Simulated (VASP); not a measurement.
Calculation: PBE GGA, VASP's PBE PAW potentials (set 64) (plane waves; VASP 6.6.1).

A VASP calculation is set up with these files.

**KPOINTS**
```
K-points
0
G
  14 14 14
0 0 0
```

INCAR:
```
# general
SYSTEM = Al
PREC   = Normal
ENCUT  = 400
LREAL  = .FALSE.   # projection in real space or not
LASPH  = .TRUE.

# electronic loop
EDIFF  = 1E-6
NELM   = 100   # most electronic steps
ALGO   = Normal   # blocked Davidson

# smearing
ISMEAR = 1   # Methfessel-Paxton
SIGMA  = 0.1   # width (eV)

# functional
GGA    = PE   # PBE

# ions
ISIF   = 2

# output
LWAVE  = .FALSE.
LCHARG = .FALSE.
```

**POSCAR**
```
Al
1
    0.0000000000     1.9721340000     2.0207880000
    2.0653990000     0.0000000000     2.0207880000
    2.0653990000     1.9721340000     0.0000000000
Al
1
Direct
  0.0000000000   0.0000000000   0.0000000000
```

POTCAR, in this order: Al (PBE.64 set). Program: vasp_std.

Output

OSZICAR:
```
       N       E                     dE             d eps       ncg     rms          rms(c)
DAV:   1    -0.229101097196E+01   -0.22910E+01   -0.70287E+02  4940   0.245E+02
DAV:   2    -0.374735485500E+01   -0.14563E+01   -0.13672E+01  5725   0.258E+01
DAV:   3    -0.375840824707E+01   -0.11053E-01   -0.11053E-01  5460   0.245E+00
DAV:   4    -0.375843969717E+01   -0.31450E-04   -0.31450E-04  5980   0.128E-01
DAV:   5    -0.375843986943E+01   -0.17226E-06   -0.17307E-06  5620   0.748E-03    0.131E+00
DAV:   6    -0.374537793863E+01    0.13062E-01   -0.16538E-03  5020   0.303E-01    0.760E-01
DAV:   7    -0.373584316242E+01    0.95348E-02   -0.49750E-03  4895   0.489E-01    0.146E-01
DAV:   8    -0.373583979863E+01    0.33638E-05   -0.25482E-05  5365   0.535E-02    0.777E-03
DAV:   9    -0.373583827112E+01    0.15275E-05   -0.10283E-06  5250   0.694E-03    0.117E-03
DAV:  10    -0.373583788494E+01    0.38619E-06   -0.53332E-09  2850   0.782E-04
   1 F= -.37358379E+01 E0= -.37358676E+01  d E =0.891967E-04
```

### OUTCAR
```
------------------------ aborting loop because EDIFF is reached ----------------------------------------
  FORCE on cell =-STRESS in cart. coord.  units (eV):
  Direction    XX          YY          ZZ          XY          YZ          ZX
  --------------------------------------------------------------------------------------
  Total       -0.0250834      0.0717985     -0.0068440      0.0000000      0.0000000      0.0000000
  in kB       -2.4412116      6.9877054     -0.6660808      0.0000000      0.0000000      0.0000000
  external PRESSURE =       1.2934710 kB  Pullay stress =       0.0000000 kB
  volume of cell :       16.46
      direct lattice vectors                 reciprocal lattice vectors
     0.000000000  1.972134000  2.020788000    -0.242083975  0.253532468  0.247428231
     2.065399000  0.000000000  2.020788000     0.242083975 -0.253532468  0.247428231
     2.065399000  1.972134000  0.000000000     0.242083975  0.253532468 -0.247428231
 POSITION                                       TOTAL-FORCE (eV/Angst)
 -----------------------------------------------------------------------------------
      0.00000      0.00000      0.00000         0.000000     -0.000000      0.000000
 -----------------------------------------------------------------------------------
    total drift:                                0.000000     -0.000000     -0.000000
  FREE ENERGIE OF THE ION-ELECTRON SYSTEM (eV)
  ---------------------------------------------------
  free  energy   TOTEN  =        -3.7358378849 eV

  energy  without entropy=       -3.7359270816  energy(sigma->0) =       -3.73586762
```
(Selected blocks of OUTCAR.)

The compound is Al in the fcc structure. The cell was not relaxed at this level: it is strained from cubic to face-centred orthorhombic (Fmmm), with its one atom at the origin. The run is one of a series of settings (PREC = Normal against the base run), some of them coarse on purpose.
